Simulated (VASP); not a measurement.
Computed with PBE GGA, VASP's PBE PAW potentials (set 64) (plane waves; VASP).

VASP input:

### POSCAR
```
CuRu
1
    0.0000000000     2.7795770000     2.7795770000
    2.7795770000     0.0000000000     2.7795770000
    2.7795770000     2.7795770000     0.0000000000
Cu Ru
2 2
Direct
  0.7500000000   0.7500000000   0.7500000000
  0.5000000000   0.5000000000   0.5000000000
  0.0000000000   0.0000000000   0.0000000000
  0.2500000000   0.2500000000   0.2500000000
```

File KPOINTS:
```
Regular mesh
0
gamma
8 8 8
```

### INCAR
```
SYSTEM = CuRu
PREC = Accurate; ENCUT = 300; LREAL = .FALSE.
LASPH = .TRUE.
EDIFF = 1E-8; NELM = 100; ALGO = Normal
LMAXMIX = 4
ISMEAR = 0; SIGMA = 0.05
GGA = PE
IBRION = 8; NSW = 1; ISIF = 2
LWAVE = .FALSE.; LCHARG = .FALSE.
LEPSILON = .FALSE.
```

POTCAR, in this order: Cu Ru_pv (PBE.64 set). Program: vasp_std.

The resulting files:

**OSZICAR**
```
       N       E                     dE             d eps       ncg     rms          rms(c)
DAV:   1     0.392213015918E+03    0.39221E+03   -0.19181E+04  2060   0.168E+03
DAV:   2    -0.176298513363E+01   -0.39398E+03   -0.38148E+03  1800   0.449E+02
DAV:   3    -0.252588413979E+02   -0.23496E+02   -0.21613E+02  2020   0.126E+02
DAV:   4    -0.260741773256E+02   -0.81534E+00   -0.81228E+00  2582   0.231E+01
DAV:   5    -0.260927774980E+02   -0.18600E-01   -0.18590E-01  2260   0.299E+00    0.299E+01
DAV:   6    -0.282661416275E+02   -0.21734E+01   -0.57061E+01  2144   0.191E+02    0.187E+01
DAV:   7    -0.228095620619E+02    0.54566E+01   -0.19357E+01  2154   0.109E+02    0.556E+00
DAV:   8    -0.229292674885E+02   -0.11971E+00   -0.20668E+00  2680   0.266E+01    0.421E+00
DAV:   9    -0.228010005164E+02    0.12827E+00   -0.37237E-01  2558   0.169E+01    0.132E+00
DAV:  10    -0.227988469992E+02    0.21535E-02   -0.32125E-02  2694   0.256E+00    0.278E-01
DAV:  11    -0.227987081418E+02    0.13886E-03   -0.12332E-03  2550   0.338E-01    0.255E-01
DAV:  12    -0.227980169195E+02    0.69122E-03   -0.12195E-03  2588   0.103E+00    0.693E-02
DAV:  13    -0.227979693413E+02    0.47578E-04   -0.26876E-04  2706   0.313E-01    0.132E-02
DAV:  14    -0.227979699988E+02   -0.65745E-06   -0.95970E-06  2700   0.346E-02    0.163E-02
DAV:  15    -0.227979654747E+02    0.45241E-05   -0.74593E-06  2470   0.815E-02    0.892E-04
DAV:  16    -0.227979655515E+02   -0.76806E-07   -0.62526E-07  2730   0.586E-03    0.468E-04
DAV:  17    -0.227979655682E+02   -0.16653E-07   -0.61593E-09  1080   0.934E-04    0.238E-04
DAV:  18    -0.227979655765E+02   -0.83592E-08   -0.21461E-09   960   0.384E-04
   1 F= -.22797966E+02 E0= -.22796109E+02  d E =-.371384E-02
 Linear response reoptimize wavefunctions
DAV:   1    -0.227979655824E+02   -0.58735E-08   -0.78527E-10   942   0.542E-04
DAV:   2    -0.227979655825E+02   -0.47294E-10   -0.68717E-10   930   0.188E-04
 Linear response DOF=           2
 Linear response progress:
  Degree of freedom:   1/  2
       N       E                     dE             d eps       ncg     rms          rms(c)
RMM:   1    -0.253736700297E+00   -0.25374E+00   -0.36289E-01 11058   0.108E+01
RMM:   2    -0.242562598490E+00    0.11174E-01   -0.11575E-02  7591   0.146E+00    0.142E-01
RMM:   3    -0.243284207747E+00   -0.72161E-03   -0.20944E-03  8988   0.304E-01    0.969E-02
RMM:   4    -0.243934745509E+00   -0.65054E-03   -0.45899E-04  8967   0.144E-01    0.285E-02
RMM:   5    -0.243792973521E+00    0.14177E-03   -0.36453E-05  8602   0.407E-02    0.120E-02
RMM:   6    -0.243778143976E+00    0.14830E-04   -0.55978E-06  9188   0.162E-02    0.790E-03
RMM:   7    -0.243752621243E+00    0.25523E-04   -0.42996E-06  8871   0.152E-02    0.194E-03
RMM:   8    -0.243753402488E+00   -0.78125E-06   -0.71259E-07  8402   0.661E-03    0.109E-03
RMM:   9    -0.243754387186E+00   -0.98470E-06   -0.20411E-07  9668   0.244E-03    0.748E-04
RMM:  10    -0.243753653206E+00    0.73398E-06    0.61008E-09 11147   0.979E-04    0.579E-04
RMM:  11    -0.243752412530E+00    0.12407E-05    0.76283E-09  9376   0.577E-04    0.264E-04
RMM:  12    -0.243751649374E+00    0.76316E-06   -0.10458E-08  8837   0.419E-04    0.619E-05
RMM:  13    -0.243751606818E+00    0.42556E-07    0.13445E-09 11454   0.189E-04    0.490E-05
RMM:  14    -0.243751658002E+00   -0.51183E-07    0.25370E-09 11575   0.689E-05    0.294E-05
RMM:  15    -0.243751699647E+00   -0.41645E-07    0.10201E-09 11614   0.268E-05    0.774E-06
RMM:  16    -0.243751752746E+00   -0.53098E-07   -0.19489E-10 10292   0.120E-05    0.269E-06
RMM:  17    -0.243751761243E+00   -0.84972E-08    0.14357E-10 10313   0.530E-06    0.131E-06
 Linear response progress:
  Degree of freedom:   2/  2
       N       E                     dE             d eps       ncg     rms          rms(c)
RMM:   1    -0.560584218945E+00   -0.56058E+00    0.39821E+00  5800   0.498E+01
RMM:   2    -0.665165876875E+00   -0.10458E+00   -0.56616E-01  9218   0.476E+00    0.169E-01
RMM:   3    -0.671138147542E+00   -0.59723E-02   -0.10988E-02  9005   0.876E-01    0.823E-02
RMM:   4    -0.670915251205E+00    0.22290E-03   -0.15640E-03 10920   0.190E-01    0.381E-02
RMM:   5    -0.670670120203E+00    0.24513E-03   -0.25294E-04 11338   0.800E-02    0.219E-02
RMM:   6    -0.670640016261E+00    0.30104E-04   -0.88917E-05 10954   0.378E-02    0.115E-02
RMM:   7    -0.670616061132E+00    0.23955E-04   -0.35210E-05 11639   0.176E-02    0.545E-03
RMM:   8    -0.670613533959E+00    0.25272E-05   -0.17295E-05  9591   0.120E-02    0.317E-03
RMM:   9    -0.670613482958E+00    0.51001E-07   -0.72053E-06 12029   0.576E-03    0.160E-03
RMM:  10    -0.670616671686E+00   -0.31887E-05   -0.56179E-06 10918   0.331E-03    0.542E-04
RMM:  11    -0.670617605407E+00   -0.93372E-06   -0.22279E-06 10763   0.212E-03    0.234E-04
RMM:  12    -0.670617964982E+00   -0.35958E-06   -0.19014E-06 12782   0.119E-03    0.253E-04
RMM:  13    -0.670618576362E+00   -0.61138E-06   -0.13773E-06 12781   0.688E-04    0.147E-04
RMM:  14    -0.670619520486E+00   -0.94412E-06   -0.58652E-07 11170   0.477E-04    0.317E-05
RMM:  15    -0.670619453342E+00    0.67144E-07   -0.59075E-07 10859   0.318E-04    0.207E-05
RMM:  16    -0.670619485425E+00   -0.32083E-07   -0.33567E-07 12347   0.216E-04    0.140E-05
RMM:  17    -0.670619511258E+00   -0.25834E-07   -0.22598E-07 12313   0.152E-04    0.156E-05
RMM:  18    -0.670619547613E+00   -0.36355E-07   -0.21174E-07 10900   0.113E-04    0.597E-06
RMM:  19    -0.670619578067E+00   -0.30454E-07    0.13428E-07 11043   0.855E-05    0.378E-06
RMM:  20    -0.670619563079E+00    0.14988E-07   -0.14469E-07 11932   0.627E-05    0.624E-06
RMM:  21    -0.670619571992E+00   -0.89129E-08    0.60450E-08 11940   0.475E-05    0.539E-06
 Linear response finished
```

**OUTCAR**
```
------------------------ aborting loop because EDIFF is reached ----------------------------------------

   1 f  =    9.503344 THz    59.711271 2PiTHz  316.997430 cm-1    39.302655 meV
             X         Y         Z           dx          dy          dz
      4.169366  4.169366  4.169366     0.071181    0.023132    0.471238
      2.779577  2.779577  2.779577    -0.071181   -0.023132   -0.471238
      0.000000  0.000000  0.000000    -0.077851   -0.025300   -0.515395
      1.389789  1.389789  1.389789     0.077851    0.025300    0.515395

   2 f  =    9.503344 THz    59.711271 2PiTHz  316.997430 cm-1    39.302655 meV
             X         Y         Z           dx          dy          dz
      4.169366  4.169366  4.169366    -0.420336   -0.213340    0.073965
      2.779577  2.779577  2.779577     0.420336    0.213340   -0.073965
      0.000000  0.000000  0.000000     0.459723    0.233331   -0.080896
      1.389789  1.389789  1.389789    -0.459723   -0.233331    0.080896

   3 f  =    9.503344 THz    59.711271 2PiTHz  316.997430 cm-1    39.302655 meV
             X         Y         Z           dx          dy          dz
      4.169366  4.169366  4.169366     0.214285   -0.426167   -0.011448
      2.779577  2.779577  2.779577    -0.214285    0.426167    0.011448
      0.000000  0.000000  0.000000    -0.234365    0.466100    0.012521
      1.389789  1.389789  1.389789     0.234365   -0.466100   -0.012521

   4 f  =    7.976676 THz    50.118936 2PiTHz  266.073286 cm-1    32.988868 meV
             X         Y         Z           dx          dy          dz
      4.169366  4.169366  4.169366     0.153925   -0.529526   -0.057498
      2.779577  2.779577  2.779577     0.153925   -0.529526   -0.057498
      0.000000  0.000000  0.000000    -0.121840    0.419151    0.045513
      1.389789  1.389789  1.389789    -0.121840    0.419151    0.045513

   5 f  =    7.976676 THz    50.118936 2PiTHz  266.073286 cm-1    32.988868 meV
             X         Y         Z           dx          dy          dz
      4.169366  4.169366  4.169366    -0.523385   -0.161474    0.085966
      2.779577  2.779577  2.779577    -0.523385   -0.161474    0.085966
      0.000000  0.000000  0.000000     0.414290    0.127816   -0.068047
      1.389789  1.389789  1.389789     0.414290    0.127816   -0.068047

   6 f  =    7.976676 THz    50.118936 2PiTHz  266.073286 cm-1    32.988868 meV
             X         Y         Z           dx          dy          dz
      4.169366  4.169366  4.169366     0.098850   -0.030412    0.544702
      2.779577  2.779577  2.779577     0.098850   -0.030412    0.544702
      0.000000  0.000000  0.000000    -0.078245    0.024073   -0.431163
      1.389789  1.389789  1.389789    -0.078245    0.024073   -0.431163

   7 f  =    7.630077 THz    47.941190 2PiTHz  254.511987 cm-1    31.555451 meV
             X         Y         Z           dx          dy          dz
      4.169366  4.169366  4.169366     0.363259   -0.370136   -0.058095
      2.779577  2.779577  2.779577    -0.363259    0.370136    0.058095
      0.000000  0.000000  0.000000     0.332137   -0.338424   -0.053117
      1.389789  1.389789  1.389789    -0.332137    0.338424    0.053117

   8 f  =    7.630077 THz    47.941190 2PiTHz  254.511987 cm-1    31.555451 meV
             X         Y         Z           dx          dy          dz
      4.169366  4.169366  4.169366     0.355877    0.366172   -0.107715
      2.779577  2.779577  2.779577    -0.355877   -0.366172    0.107715
      0.000000  0.000000  0.000000     0.325387    0.334800   -0.098486
      1.389789  1.389789  1.389789    -0.325387   -0.334800    0.098486

   9 f  =    7.630077 THz    47.941190 2PiTHz  254.511987 cm-1    31.555451 meV
             X         Y         Z           dx          dy          dz
      4.169366  4.169366  4.169366     0.117162    0.035362    0.507302
      2.779577  2.779577  2.779577    -0.117162   -0.035362   -0.507302
      0.000000  0.000000  0.000000     0.107124    0.032332    0.463838
      1.389789  1.389789  1.389789    -0.107124   -0.032332   -0.463838

  10 f/i=    0.006706 THz     0.042132 2PiTHz    0.223672 cm-1     0.027732 meV
             X         Y         Z           dx          dy          dz
      4.169366  4.169366  4.169366     0.017589    0.438190   -0.016840
      2.779577  2.779577  2.779577     0.017589    0.438190   -0.016840
      0.000000  0.000000  0.000000     0.022221    0.553579   -0.021274
      1.389789  1.389789  1.389789     0.022221    0.553579   -0.021274

  11 f/i=    0.006706 THz     0.042132 2PiTHz    0.223672 cm-1     0.027732 meV
             X         Y         Z           dx          dy          dz
      4.169366  4.169366  4.169366    -0.406914    0.010028   -0.164086
      2.779577  2.779577  2.779577    -0.406914    0.010028   -0.164086
      0.000000  0.000000  0.000000    -0.514067    0.012669   -0.207295
      1.389789  1.389789  1.389789    -0.514067    0.012669   -0.207295

  12 f/i=    0.006706 THz     0.042132 2PiTHz    0.223672 cm-1     0.027732 meV
             X         Y         Z           dx          dy          dz
      4.169366  4.169366  4.169366    -0.163448    0.022190    0.406689
      2.779577  2.779577  2.779577    -0.163448    0.022190    0.406689
      0.000000  0.000000  0.000000    -0.206489    0.028034    0.513783
      1.389789  1.389789  1.389789    -0.206489    0.028034    0.513783

 ELASTIC MODULI CONTR FROM IONIC RELAXATION (kBar)
 Direction    XX          YY          ZZ          XY          YZ          ZX
 --------------------------------------------------------------------------------
 XX          -0.0000      0.0000      0.0000     -0.0000      0.0000      0.0000
 YY           0.0000     -0.0000      0.0000     -0.0000     -0.0000     -0.0000
 ZZ           0.0000      0.0000     -0.0000      0.0000     -0.0000      0.0000
 XY          -0.0000     -0.0000      0.0000   -404.7867     -0.0000     -0.0000
 YZ           0.0000     -0.0000     -0.0000     -0.0000   -404.7867      0.0000
 ZX           0.0000     -0.0000      0.0000     -0.0000      0.0000   -404.7867
 --------------------------------------------------------------------------------
```
(Selected blocks of OUTCAR.)

At this cut-off the stress carries a Pulay error, which pulls relaxed volumes low.

The structure was generated: CuRu was put into an ordered model structure, which need not be its known phase. The cell was not relaxed at this level and is strongly compressed: the computed pressure is about 70 GPa, so these frequencies are not those of the equilibrium volume. The run is one of a series of settings (EDIFF = 1E-8, IBRION = 8, LEPSILON = .FALSE., NSW = 1 against the base run), some of them coarse on purpose.
